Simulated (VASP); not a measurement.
Li₂S (antifluorite):

```
Li2S
1.0
    0.00000     2.86000     2.86000
    2.86000     0.00000     2.86000
    2.86000     2.86000     0.00000
Li S
2 1
Direct
  0.25000   0.25000   0.25000
  0.75000   0.75000   0.75000
  0.00000   0.00000   0.00000
```

The lowest empty band near X, direction along the valley's axis, from mBJ (TB09) with spin-orbit coupling in VASP (PAW); its two spin partners are averaged. The gap over the points computed is 4.88 eV, and the next band on that side lies 3.23 eV away at the edge.

Settings: 520 eV cut-off, 8×8×8 Γ-centred mesh, Gaussian smearing of 0.050 eV, potentials Li_sv S.

| distance from the edge in k (1/Å) | distance in energy (meV) |
|---|---|
| 0.025 | 3.6 |
| 0.035 | 7.1 |
| 0.050 | 14.5 |
| 0.070 | 28.4 |

Task: Fit E(1 + αE) = ħ²k²/2m* (ħ²/2m0 = 3.810 eV Å²) and predict the row at 0.095 1/Å.

Result: The rows don't resolve α, so a parabola serves: the electron mass is m* = 0.657 m0, and so 52.3 meV. The run gave 52.1 meV, -0.2 meV from the fit.

Left out are points under 3 meV from the edge, since the levels carry 0.1 meV, and points farther than half the way to the next band.

The compound is Li2S in the antifluorite structure. The cell was not relaxed at this level.
